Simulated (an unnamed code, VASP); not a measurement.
# KTaO3: VASP beside the unnamed code, part 2 of 2

Aim: how closely do two programs agree when they are given the same cell, functional and k mesh? The structure shown is the end of the unnamed-code relaxation below.

VASP 6.6.1 and the unnamed code.

So far. Step 3 (VASP: single point, PBEsol, pair 1): The run ends at a pressure of 5.87 GPa.

## (6) VASP: single point, PBEsol, pair 2

Level of this step: PBEsol; plane waves and PAW (Ta_pv, K_sv, O) (VASP).

The same cell, functional, mesh and smearing now go to VASP, with its own data sets.

The input, INCAR:

```
SYSTEM = KTaO3
PREC = Accurate
ENCUT = 600
EDIFF = 1E-06
NELM = 120
ISMEAR = -1
SIGMA = 0.02
LREAL = .FALSE.
ALGO = Normal
GGA = PS
NBANDS = 25
LASPH = .TRUE.
LORBIT = 11
LWAVE = .FALSE.
LCHARG = .FALSE.
ISIF = 2
GGA_COMPAT = .FALSE.
EFERMI = MIDGAP
KPAR = 2
```

The input, POSCAR:

```
KTaO3
1.0
    4.0115907561      0.0000000000      0.0000000000
    0.0000000000      4.0115907561      0.0000000000
    0.0000000000      0.0000000000      4.0115907561
Ta K O
1 1 3
Direct
    0.5000000000      0.5000000000      0.5000000000
    0.0000000000      0.0000000000      0.0000000000
    0.5000000000      0.5000000000      0.0000000000
    0.5000000000      0.0000000000      0.5000000000
    0.0000000000      0.5000000000      0.5000000000
```

The input, KPOINTS:

```
Automatic mesh
0
Gamma
7 7 7
0 0 0
```

The projector-augmented-wave data sets are Ta_pv, K_sv and O (PBE family, release 64).

The run is started by

```bash
> mpirun -np 2 vasp_std
```

Numbers of over 12 decimals in the logs are rounded to 6 here.

The program printed:

```text
[banner, memory and clock lines left out]
running    2 mpi-ranks, on    1 nodes
[...]
[... a notice as in an earlier step ...]

 LDA part: xc-table for (Slater+PW92), standard interpolation
 POSCAR, INCAR and KPOINTS ok, starting setup
[...]
entering main loop
       N       E                     dE             d eps       ncg     rms          rms(c)
DAV:   1     0.347595915773E+03    0.34760E+03   -0.23328E+04  1000   0.173E+03
DAV:   2    -0.309675769757E+02   -0.37856E+03   -0.36923E+03  1183   0.451E+02
DAV:   3    -0.503168535860E+02   -0.19349E+02   -0.19284E+02  1308   0.988E+01
DAV:   4    -0.507897766856E+02   -0.47292E+00   -0.47250E+00  1736   0.129E+01
[...]
DAV:  11    -0.429190829152E+02   -0.12423E-04   -0.83773E-04  1381   0.184E-01    0.296E-02
DAV:  12    -0.429191020944E+02   -0.19179E-04   -0.43552E-05  1488   0.574E-02    0.648E-03
DAV:  13    -0.429191012740E+02    0.82047E-06   -0.52224E-06  1263   0.197E-02
   1 F= -.42919101E+02 E0= -.42919101E+02  d E =0.000000E+00
```

From OUTCAR (step 6):

```text
  Total       -1.3249823     -1.3249823     -1.3249823      0.0000000      0.0000000      0.0000000
  in kB      -32.8829515    -32.8829515    -32.8829515      0.0000000      0.0000000      0.0000000
  external PRESSURE =     -32.8829515 kB  Pullay stress =       0.0000000 kB

 POSITION                                       TOTAL-FORCE (eV/Angst)
 -----------------------------------------------------------------------------------
      2.00580      2.00580      2.00580         0.000000      0.000000      0.000000
      0.00000      0.00000      0.00000         0.000000      0.000000      0.000000
      2.00580      2.00580      0.00000         0.000000      0.000000      0.000000
      2.00580      0.00000      2.00580         0.000000      0.000000      0.000000
      0.00000      2.00580      2.00580         0.000000      0.000000      0.000000
 -----------------------------------------------------------------------------------
    total drift:                                0.000000     -0.000000     -0.000000

  FREE ENERGIE OF THE ION-ELECTRON SYSTEM (eV)
  ---------------------------------------------------
  free  energy   TOTEN  =       -42.9191012740 eV

  energy  without entropy=      -42.9191012740  energy(sigma->0) =      -42.91910127

[... 1 part as in an earlier step ...]

[... 2 further parts left out ...]
[key lines of the parts left out:]
E-fermi :   2.5382
```

The run ends at a pressure of -3.29 GPa.

## (7) Side by side

What differs besides the data sets and the points named for the pairs above, as far as they apply: the data sets hold 40 valence electrons in the unnamed code (on its PAW soft_1 files) and 38 in VASP. Total energies have different zeros and are not compared.

The two programs side by side:

| quantity | unnamed code | VASP | difference |
| --- | --- | --- | --- |
| pressure (GPa) | -4.00 | -3.29 | -0.71 |
| gap on the k mesh (eV) | 2.160 | 2.108 | +0.052 |

A gap on the mesh is an upper bound, since the band edges may lie between its points; neither run holds spin-orbit coupling, which can move the band edges of a compound of Ta.

## (8) the unnamed code: relaxation, PBEsol

This run makes the geometry at which the two programs are then compared. The cell compared in this pair holds 60.49 Å³, against 64.56 Å³ for the pair before.

The structure compared here is the end of the unnamed-code relaxation.

The input, input.yaml:

```yaml
crystal:
  lattice:
    - [3.9841840061, 0.0, 0.0]
    - [0.0, 3.9841840061, 0.0]
    - [0.0, 0.0, 3.9841840061]
  atoms:
    - { symbol: Ta, position: [0.5, 0.5, 0.5] }
    - { symbol: K, position: [0.0, 0.0, 0.0] }
    - { symbol: O, position: [0.5, 0.5, 0.0] }
    - { symbol: O, position: [0.5, 0.0, 0.5] }
    - { symbol: O, position: [0.0, 0.5, 0.5] }
kpoints:
  mp_grid: { grid: [7, 7, 7] }
scf:
  occupations: { method: fermi_dirac, width: 0.02 }
hamiltonian:
  xc: pbesol
  pseudopotentials: { kind: paw, paw: { folder: soft_1 }, xc_functional: pbe }
basis:
  ecutwfc: 600
output:
  forces: true
  stress: true
  write_density: true
  write_potential: true
  elf: true
  volumetric_format: npy
relax:
  f_tol: 0.005
  max_steps: 70
  cell: { stress_tol: 0.02, p_target: 10 }
```

The run is started by

```bash
> dft run input.yaml --threads 4 --pin off --max-ram 10240MiB --backend cpu --events-out ev --progress --plain --runs-dir out
```

The program printed:

```text
[...]
Crystal: 5 atoms, lattice volume = 63.244 Å³
Basis set: ecut = 600 eV, 2103 PW (Γ), exchange–correlation on 64×64×64 points (8 copies of the dense FFT grid, shifted against one another)
Bands: 25, of which v1, the nominal top of the filled ones, is band 20 counted from 1 (19 counted from 0)
Symmetry: 48 space group operations
[...]
k-points: 20 of 343
[...]
--- Relaxed structure (4 steps of the walk, 4 accepted, 1 SCFs on fresh bases) ---
[...]
cell:  # Å, volume = 60.4944 Å³
    - [3.925591, 0, 0]
    - [0, 3.925591, 0]
    - [0, 0, 3.925591]
  atoms:
    - { symbol: Ta, position: [0.500000, 0.500000, 0.500000] }
    - { symbol: K, position: [0, 0, 0] }
    - { symbol: O, position: [0.500000, 0.500000, 0] }
    - { symbol: O, position: [0.500000, 0, 0.500000] }
    - { symbol: O, position: [0, 0.500000, 0.500000] }
[key lines of the parts left out:]
SCF converged after 6 iterations
Free energy (F): -13011.960013 eV
Fermi energy:    10.353621 eV
P = ⅓ Tr σ = 9.9911 GPa (99.911 kbar)
```

Together with a second run for the bands (not shown), it took 6.4 s on 4 threads of Arm Neoverse V1, shared host.

## (9) VASP: single point, PBEsol, pair 3

The same cell, functional, mesh and smearing now go to VASP, with its own data sets.

INCAR is that of step 6.

POSCAR: that of step 6 with these lines changed.

```diff
@@ -2,5 +2,5 @@
 1.0
-    4.0115907561      0.0000000000      0.0000000000
-    0.0000000000      4.0115907561      0.0000000000
-    0.0000000000      0.0000000000      4.0115907561
+    3.9255912012      0.0000000000      0.0000000000
+    0.0000000000      3.9255912012      0.0000000000
+    0.0000000000      0.0000000000      3.9255912012
 Ta K O
```

KPOINTS is that of step 6.

The run is started by

```bash
> mpirun -np 2 vasp_std
```

The program printed:

```text
[... set-up lines as in an earlier step ...]
 entering main loop
       N       E                     dE             d eps       ncg     rms          rms(c)
DAV:   1     0.352698015189E+03    0.35270E+03   -0.23505E+04  1000   0.175E+03
DAV:   2    -0.300445863344E+02   -0.38274E+03   -0.37130E+03  1169   0.451E+02
DAV:   3    -0.499949810925E+02   -0.19950E+02   -0.19873E+02  1300   0.100E+02
DAV:   4    -0.504797171422E+02   -0.48474E+00   -0.48422E+00  1688   0.132E+01
[...]
DAV:  12    -0.428243825058E+02   -0.18326E-04   -0.37358E-05  1479   0.448E-02    0.935E-03
DAV:  13    -0.428243812675E+02    0.12384E-05   -0.66415E-06  1238   0.168E-02    0.641E-03
DAV:  14    -0.428243810991E+02    0.16841E-06   -0.39173E-07   991   0.533E-03
   1 F= -.42824381E+02 E0= -.42824381E+02  d E =0.000000E+00
```

From OUTCAR (step 9):

```text
  Total        4.1376419      4.1376419      4.1376419     -0.0000000      0.0000000     -0.0000000
  in kB      109.5842828    109.5842828    109.5842828     -0.0000000      0.0000000     -0.0000000
  external PRESSURE =     109.5842828 kB  Pullay stress =       0.0000000 kB

 POSITION                                       TOTAL-FORCE (eV/Angst)
 -----------------------------------------------------------------------------------
      1.96280      1.96280      1.96280         0.000000      0.000000      0.000000
      0.00000      0.00000      0.00000         0.000000      0.000000      0.000000
      1.96280      1.96280      0.00000         0.000000      0.000000      0.000000
      1.96280      0.00000      1.96280         0.000000      0.000000      0.000000
      0.00000      1.96280      1.96280         0.000000      0.000000      0.000000
 -----------------------------------------------------------------------------------
    total drift:                                0.000000     -0.000000     -0.000000

  FREE ENERGIE OF THE ION-ELECTRON SYSTEM (eV)
  ---------------------------------------------------
  free  energy   TOTEN  =       -42.8243810991 eV

  energy  without entropy=      -42.8243810991  energy(sigma->0) =      -42.82438110

[... 1 part as in an earlier step ...]

[... 2 further parts left out ...]
[key lines of the parts left out:]
E-fermi :   3.0523
```

The run ends at a pressure of 10.96 GPa.

## (10) Differences

What differs besides the data sets and the points named for the pairs above, as far as they apply: the data sets hold 40 valence electrons in the unnamed code (on its PAW soft_1 files) and 38 in VASP. Total energies have different zeros and are not compared.

Compared:

```csv
quantity,unnamed code,VASP,difference
pressure (GPa),9.99,10.96,-0.97
gap on the k mesh (eV),2.302,2.245,+0.057
```

A gap on the mesh is an upper bound, since the band edges may lie between its points; neither run holds spin-orbit coupling, which can move the band edges of a compound of Ta.

## (11) Summary of results

```yaml
difference_in_gap_on_the_k_mesh_single_point_pbesol_pair_1: 0.056 eV
difference_in_pressure_single_point_pbesol_pair_1: -0.87 GPa
difference_in_gap_on_the_k_mesh_single_point_pbesol_pair_2: 0.052 eV
difference_in_pressure_single_point_pbesol_pair_2: -0.71 GPa
difference_in_gap_on_the_k_mesh_single_point_pbesol_pair_3: 0.057 eV
difference_in_pressure_single_point_pbesol_pair_3: -0.97 GPa
```

The difference in pressure is -0.97 GPa (single point, PBEsol, pair 3), at about the 1 GPa picked in this series as the mark of a large difference. The data sets hold unlike numbers of valence electrons (40 in the unnamed code and 38 in VASP), so part of the differences may come from the potentials. 3 further pairs of this series are not shown here. Such differences can come from data sets, numerical settings and the points named under the comparisons, not from the functional's error against experiment.

[Lines on the potential files, build, host, timing and source positions are cut from VASP's logs without a mark.]

[Logs are printed without paths, hosts, clocks, repeated set-up lines and the standing remarks that a program may print on its own settings, such as how far it seeks lower states.]

[Hosts, paths, dates, database ids (printed as entryN), source tags and the programs' standing remarks are cut or masked in the printed files.]

[VASP runs that did not converge can be left out without a line of their own.]
